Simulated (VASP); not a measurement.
# VASP 6.6.1 run: LaAs

INCAR

```
LREAL = .FALSE.
GGA = PE
MAGMOM = -2 2
LWAVE = .FALSE.
LCHARG = .FALSE.
NBANDS = 15
EDIFF = 1E-7
LASPH = .TRUE.
NSW = 0
ISIF = 2
NELM = 120
ISPIN = 2
PREC = Accurate
ENCUT = 520
IBRION = -1
ISMEAR = -1
SIGMA = 0.02
```

KPOINTS

```
KPOINTS created by Atomic Simulation Environment
0
Gamma
6 6 6
0 0 0
```

POSCAR

```
La As
 1.0000000000000000
     0.0000000000000000    3.4001315602985689    3.4001315602985689
     3.4001315602985689    0.0000000000000000    3.4001315602985689
     3.4001315602985689    3.4001315602985689    0.0000000000000000
 La  As
   1   1
Cartesian
  0.0000000000000000 -0.0000000000000000 -0.0000000000000000
  1.7000657801492844  1.7000657801492844  1.7000657801492844
```

The recommended PBE PAW datasets give the neutral cell 16 valence electrons.

Command

```
mpirun -np 1 vasp_std
```

OSZICAR

```
N       E                     dE             d eps       ncg     rms          rms(c)
DAV:   1     0.144395103362E+03    0.14440E+03   -0.55735E+03   960   0.124E+03
DAV:   2     0.544333158584E+01   -0.13895E+03   -0.12829E+03  1285   0.187E+02
DAV:   3    -0.107578433988E+02   -0.16201E+02   -0.15896E+02  1325   0.107E+02
DAV:   4    -0.114712071162E+02   -0.71336E+00   -0.71082E+00  1773   0.169E+01
DAV:   5    -0.114891677329E+02   -0.17961E-01   -0.17946E-01  1294   0.275E+00    0.704E+00
DAV:   6    -0.117276787414E+02   -0.23851E+00   -0.26531E+00  1342   0.677E+00    0.250E+00
DAV:   7    -0.116997192985E+02    0.27959E-01   -0.54227E-01  1526   0.410E+00    0.149E+00
DAV:   8    -0.117206328587E+02   -0.20914E-01   -0.11011E-01  1530   0.256E+00    0.801E-01
DAV:   9    -0.117275869048E+02   -0.69540E-02   -0.22547E-02  1784   0.159E+00    0.436E-01
DAV:  10    -0.117279667953E+02   -0.37989E-03   -0.43365E-03  1637   0.783E-01    0.152E-01
DAV:  11    -0.117283440507E+02   -0.37726E-03   -0.10938E-03  1518   0.363E-01    0.938E-02
DAV:  12    -0.117284786511E+02   -0.13460E-03   -0.32754E-04  1581   0.179E-01    0.495E-02
DAV:  13    -0.117285174485E+02   -0.38797E-04   -0.14048E-04  1555   0.128E-01    0.221E-02
DAV:  14    -0.117285364894E+02   -0.19041E-04   -0.60231E-05  1405   0.792E-02    0.750E-03
DAV:  15    -0.117285386655E+02   -0.21761E-05   -0.61327E-06  1456   0.241E-02    0.366E-03
DAV:  16    -0.117285398713E+02   -0.12058E-05   -0.25722E-06  1546   0.114E-02    0.202E-03
DAV:  17    -0.117285399809E+02   -0.10958E-06   -0.50794E-07  1452   0.614E-03    0.788E-04
DAV:  18    -0.117285400073E+02   -0.26429E-07   -0.70577E-08  1007   0.299E-03
   1 F= -.11728540E+02 E0= -.11728540E+02  d E =-.105377E-11  mag=     0.0000
```

Standard output (part)

```
POSCAR found type information on POSCAR LaAs
 POSCAR found :  2 types and       2 ions
 LDA part: xc-table for (Slater+PW92), standard interpolation
 POSCAR, INCAR and KPOINTS ok, starting setup
 WAVECAR not read
 entering main loop
```

It converged. Results: pressure 0.1 GPa; magnetic moment of the cell 0.00 μB.

On sound settings PBE gives a gap of 1.46 eV on its mesh and a pressure of 0.1 GPa for the intended cell.

The run took about 53 s on one core of a shared host (Intel Xeon Platinum 8488C) and held 0.25 GiB at most.
